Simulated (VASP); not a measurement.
VASP input:

INCAR:
```
ALGO=Normal
EDIFF=1E-7
ENCUT=520
GGA=PS
ISIF=2
ISMEAR=-5
LASPH=.True.
LCHARG=.True.
LORBIT=11
LREAL=.False.
LWAVE=.False.
NEDOS=601
NELM=100
PREC=Accurate
SYSTEM=SiO2
```

### POSCAR
```
SiO2
1.0
  0.0000000000   3.7182681608   3.7182681608
  3.7182681608   0.0000000000   3.7182681608
  3.7182681608   3.7182681608   0.0000000000
Si O
2 4
Cartesian
  1.8591340804   1.8591340804   1.8591340804
  0.0000000000   0.0000000000   0.0000000000
  2.7887011206   2.7887011206   0.9295670402
  2.7887011206   0.9295670402   2.7887011206
  0.9295670402   0.9295670402   0.9295670402
  0.9295670402   2.7887011206   2.7887011206
```

KPOINTS:
```
Automatic mesh
0
Gamma
6 6 6
0 0 0
```

POTCAR, in this order: Si O (PBE.64 set). Program: vasp_std.

Write an equivalent input for Quantum ESPRESSO's pw.x.

One equivalent input (not run):
```
&CONTROL
  calculation = 'scf'
  pseudo_dir = './pseudo'
  outdir = './out'
  tprnfor = .true.
  tstress = .true.
/
&SYSTEM
  ibrav = 0
  nat = 6
  ntyp = 2
  ecutwfc = 84
  occupations = 'tetrahedra'
  input_dft = 'pbesol'
/
&ELECTRONS
  conv_thr = 7.3e-09
  electron_maxstep = 100
/
ATOMIC_SPECIES
  Si 28.085 Si.upf
  O 15.999 O.upf
CELL_PARAMETERS angstrom
     0.0000000    3.7182682    3.7182682
     3.7182682    0.0000000    3.7182682
     3.7182682    3.7182682    0.0000000
ATOMIC_POSITIONS crystal
  Si   0.2500000  0.2500000  0.2500000
  Si   0.0000000  0.0000000  0.0000000
  O    0.1250000  0.1250000  0.6250000
  O    0.1250000  0.6250000  0.1250000
  O    0.1250000  0.1250000  0.1250000
  O    0.6250000  0.1250000  0.1250000
K_POINTS automatic
  6 6 6 0 0 0
```
Limits of the translation: the potentials are each code's own (VASP's PAW set, PseudoDojo norm-conserving files in pw.x), so ENCUT and ecutwfc are chosen apart and not converted; conv_thr bounds pw.x's estimated SCF error, while EDIFF bounds the energy change between steps.

The structure comes from a computed database's SiO2 entry (Fd-3m); how it stands against other phases isn't given here. It was relaxed first.
